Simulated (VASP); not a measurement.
Computed with exact exchange on PBE orbitals, VASP's PBE PAW potentials (set 64) (plane waves; VASP).

VASP ran on this input.

**POSCAR**
```
GaN
1
    0.0000000000     2.3187270000     2.3187270000
    2.3187270000     0.0000000000     2.3187270000
    2.3187270000     2.3187270000     0.0000000000
Ga N
1 1
Direct
  0.0000000000   0.0000000000   0.0000000000
  0.2500000000   0.2500000000   0.2500000000
```

### INCAR
```
# general
SYSTEM   = GaN
PREC     = Normal
ENCUT    = 500
LREAL    = .FALSE.
LASPH    = .TRUE.
ISYM     = 3

# electronic loop
EDIFF    = 1E-8
NELM     = 1
ALGO     = Eigenval

# smearing
ISMEAR   = 0
SIGMA    = 0.01

# functional
GGA      = PE
AGGAC    = 0.0
ALDAC    = 0.0
LHFCALC  = .TRUE.
AEXX     = 1.0
PRECFOCK = Normal

# output
LWAVE    = .FALSE.
LCHARG   = .FALSE.
```

### KPOINTS
```
Automatic mesh
0
Gamma
4 4 4
0 0 0
```

POTCAR, in this order: Ga_d_GW N_GW_new (PBE.64 set). Program: vasp_std. Read from the step before: WAVECAR.

The resulting files:

**OSZICAR**
```
       N       E                     dE             d eps       ncg     rms          rms(c)
EIG:   1    -0.228048956987E+02   -0.22805E+02    0.00000E+00     0   0.000E+00
   1 F= -.22804896E+02 E0= -.22804896E+02  d E =-.549919E-21
```

**OUTCAR**
```
------------------------ aborting loop because EDIFF is reached ----------------------------------------
  volume of cell :       24.93
      direct lattice vectors                 reciprocal lattice vectors
     0.000000000  2.318727000  2.318727000    -0.215635562  0.215635562  0.215635562
     2.318727000  0.000000000  2.318727000     0.215635562 -0.215635562  0.215635562
     2.318727000  2.318727000  0.000000000     0.215635562  0.215635562 -0.215635562
  FREE ENERGIE OF THE ION-ELECTRON SYSTEM (eV)
  ---------------------------------------------------
  free  energy   TOTEN  =       -22.8048956987 eV

  energy  without entropy=      -22.8048956987  energy(sigma->0) =      -22.80489570

  exchange ACFDT corr.  =         0.00000000  see jH, gK, PRB 81, 115126
```
(Selected blocks of OUTCAR.)

The energy is the Hartree–Fock expression evaluated on fixed PBE orbitals; it holds no correlation energy.

The compound is GaN in the zinc blende structure, a metastable form; wurtzite is the usual one. This cell is one point of a volume scan, at 1.08 of the reference volume. The k-mesh is coarse (spacing up to 0.59 per Å, 2π included), so the numbers may not be converged in it.
